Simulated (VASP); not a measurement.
Input:

```
CELL_PARAMETERS angstrom
      2.10630    -3.64822     0.00000
      2.10630     3.64822     0.00000
      0.00000     0.00000     5.90580
ATOMIC_POSITIONS crystal
  Mn 0.00000 0.00000 0.50000
  Mn 0.00000 0.00000 0.00000
  Sb 0.33333 0.66667 0.25000
  Sb 0.66667 0.33333 0.75000
```
Starting moments (μB, in the order of the record's atoms Mn Mn Sb Sb): 3.6 3.6 0.0 0.0.

Calculation: PBE GGA + U (Dudarev), VASP's PBE PAW potentials (set 64) (plane waves; VASP). Run with 400 eV cut-off, 8×8×5 Γ-centred mesh, first-order Methfessel-Paxton smearing of 0.10 eV, potentials Mn_pv Sb, U − J: Mn 1.00 eV.

The moments were started parallel, and other spin orders were not tried in this run.

Q: Give the stress tensor in GPa (positive for a compressed cell).

A: 
```
-2.92   0.00   0.00
 0.00  -2.92   0.00
 0.00   0.00  -3.26
```
The pressure is its mean diagonal, -3.03 GPa.

The compound is MnSb in the NiAs type structure. The cell was not relaxed at this level. The run is one of a series of settings (LDAU = .TRUE., LDAUJ = 0 0, LDAUL = 2 -1, LDAUTYPE = 2, LDAUU = 1.0 0 against the base run), some of them coarse on purpose.
